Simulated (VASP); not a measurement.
Calculation: PBE GGA, VASP's PBE PAW potentials (set 64) (plane waves; VASP).

Input for VASP

### INCAR
```
ALGO = Normal
EDIFF = 1E-6
ENCUT = 520
GGA = PE
ISIF = 2
ISMEAR = 1
LASPH = .True.
LCHARG = .False.
LMAXMIX = 4
LREAL = .False.
LWAVE = .False.
NELM = 100
PREC = Accurate
SIGMA = 0.1
SYSTEM = SiTe2
```

**POSCAR**
```
SiTe2
1
    3.8004700000     0.0000000000     0.0000000000
   -1.9002350000     3.2913040000     0.0000000000
    0.0000000000     0.0000000000     7.0790900000
Si Te
1 2
Direct
  0.0000000000   0.0000000000   0.0000000000
  0.3333330000   0.6666670000   0.7734100000
  0.6666670000   0.3333330000   0.2265900000
```

**KPOINTS**
```
K-points
0
G
  8 8 4
0 0 0
```

POTCAR, in this order: Si Te_GW (PBE.64 set). Program: vasp_std.

What VASP printed:

### OSZICAR
```
       N       E                     dE             d eps       ncg     rms          rms(c)
DAV:   1     0.644645957417E+02    0.64465E+02   -0.58892E+03   840   0.106E+03
DAV:   2    -0.738544226395E+01   -0.71850E+02   -0.67600E+02  1316   0.167E+02
DAV:   3    -0.114761276171E+02   -0.40907E+01   -0.39355E+01  1056   0.399E+01
DAV:   4    -0.116654844396E+02   -0.18936E+00   -0.18888E+00  1308   0.113E+01
DAV:   5    -0.116678034471E+02   -0.23190E-02   -0.23182E-02  1028   0.125E+00    0.284E+00
DAV:   6    -0.116036048520E+02    0.64199E-01   -0.93009E-02  1036   0.211E+00    0.162E+00
DAV:   7    -0.115899580705E+02    0.13647E-01   -0.40649E-02  1084   0.134E+00    0.398E-01
DAV:   8    -0.115896310532E+02    0.32702E-03   -0.43440E-03  1012   0.507E-01    0.120E-01
DAV:   9    -0.115897772087E+02   -0.14616E-03   -0.63839E-04  1076   0.193E-01    0.697E-02
DAV:  10    -0.115897977791E+02   -0.20570E-04   -0.77538E-05  1008   0.637E-02    0.105E-02
DAV:  11    -0.115898015982E+02   -0.38191E-05   -0.22682E-05  1052   0.330E-02    0.418E-03
DAV:  12    -0.115898011852E+02    0.41294E-06   -0.33244E-06  1016   0.148E-02
   1 F= -.11589801E+02 E0= -.11589358E+02  d E =-.133089E-02
```

### OUTCAR
```
------------------------ aborting loop because EDIFF is reached ----------------------------------------
  FORCE on cell =-STRESS in cart. coord.  units (eV):
  Direction    XX          YY          ZZ          XY          YZ          ZX
  --------------------------------------------------------------------------------------
  Total       -0.0036316     -0.0036316      0.9275363     -0.0000000     -0.0000000      0.0000000
  in kB       -0.0657089     -0.0657090     16.7825809     -0.0000000     -0.0000000      0.0000000
  external PRESSURE =       5.5503877 kB  Pullay stress =       0.0000000 kB
  volume of cell :       88.55
      direct lattice vectors                 reciprocal lattice vectors
     3.800470000  0.000000000  0.000000000     0.263125350  0.151915472  0.000000000
    -1.900235000  3.291304000  0.000000000     0.000000000  0.303830944  0.000000000
     0.000000000  0.000000000  7.079090000     0.000000000  0.000000000  0.141261094
 POSITION                                       TOTAL-FORCE (eV/Angst)
 -----------------------------------------------------------------------------------
      0.00000      0.00000      0.00000         0.000000      0.000000      0.000000
     -0.00000      2.19420      5.47504        -0.000000      0.000000     -0.233748
      1.90024      1.09710      1.60405         0.000000      0.000000      0.233748
 -----------------------------------------------------------------------------------
    total drift:                                0.000000     -0.000000      0.000000
  FREE ENERGIE OF THE ION-ELECTRON SYSTEM (eV)
  ---------------------------------------------------
  free  energy   TOTEN  =       -11.5898011852 eV

  energy  without entropy=      -11.5884702985  energy(sigma->0) =      -11.58935756
```
(Selected blocks of OUTCAR.)

The structure comes from a computed database's SiTe2 entry (P-3m1); how it stands against other phases isn't given here. The cell was not relaxed at this level. The run is one of a series of settings (ENCUT = 520, POTCAR Si Te_GW (PBE.64 set) against the base run), some of them coarse on purpose.
